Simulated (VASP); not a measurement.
```
CELL_PARAMETERS angstrom
      0.00000     3.23850     3.23850
      3.23850     0.00000     3.23850
      3.23850     3.23850     0.00000
ATOMIC_POSITIONS crystal
  Mg 0.25000 0.25000 0.25000
  Mg 0.75000 0.75000 0.75000
  Si 0.00000 0.00000 0.00000
```

Calculation: PBE GGA, VASP's PBE PAW potentials (set 64) (plane waves; VASP). Settings: 400 eV cut-off, 6×6×6 Γ-centred mesh, Fermi-Dirac smearing of 0.020 eV, potentials Mg Si.

Question: Give the stress tensor in GPa (positive for a compressed cell).

Answer: 
```
-2.70   0.00   0.00
 0.00  -2.70   0.00
 0.00   0.00  -2.70
```
The pressure is its mean diagonal, -2.70 GPa.

The compound is Mg2Si in the antifluorite structure. The cell was not relaxed at this level. The run is one of a series of settings (ISMEAR = -1, SIGMA = 0.02 against the base run), some of them coarse on purpose.
